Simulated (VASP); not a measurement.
Given:

```
CdAs2Ge
1.0
   -3.48920     3.48920     2.68420
    3.48920    -3.48920     2.68420
    3.48920     3.48920    -2.68420
Cd Ge As
2 2 4
Direct
  0.00000   0.00000   0.00000
  0.75000   0.25000   0.50000
  0.50000   0.50000   0.00000
  0.25000   0.75000   0.50000
  0.87500   0.86488   0.48988
  0.13512   0.62500   0.01012
  0.37500   0.38512   0.51012
  0.61488   0.12500   0.98988
```

Calculation: PBE GGA, VASP's PBE PAW potentials (set 64) (plane waves; VASP). Numerical set-up: 500 eV cut-off, 7×7×7 Γ-centred mesh, first-order Methfessel-Paxton smearing of 0.10 eV, potentials Cd Ge_d As.

Energy and stress use the plane-wave basis of the starting cell.

**Question.** The ions, cell shape and volume at an external pressure of 45.0 GPa are relaxed. What does this cell relax into?

**Answer.** 
```
CdAs2Ge
1.0
   -3.40904     3.40904     2.62272
    3.40904    -3.40904     2.62272
    3.40904     3.40904    -2.62272
Cd Ge As
2 2 4
Cartesian
  0.00000   0.00000   0.00000
  0.00000   3.40904   1.31136
  0.00000   0.00000   2.62272
  3.40904   0.00000   1.31136
  1.63490   1.70452   3.27840
  1.70452  -1.63490   1.96704
  1.77414   1.70452   0.65568
  1.70452   5.04394  -0.65568
```
Space group I-42d (122), at a tolerance of 0.03 Å.

**Question.** How do energy and volume change from the first to the last step?

**Answer.** The energy (σ→0) changes by +254.0 meV/atom and the volume by -6.7 %, in 7 ionic steps.

The compound is CdGeAs2 in a hypothetical dense structure. It keeps the space group of chalcopyrite but is no longer chalcopyrite: the cell has collapsed along c (c/a is about 0.77, against nearly 2 in chalcopyrite), and Cd and Ge are now close neighbours. This run relaxes it under an external pressure of 45 GPa. Symmetry was kept, so distortions that lower it aren't found.
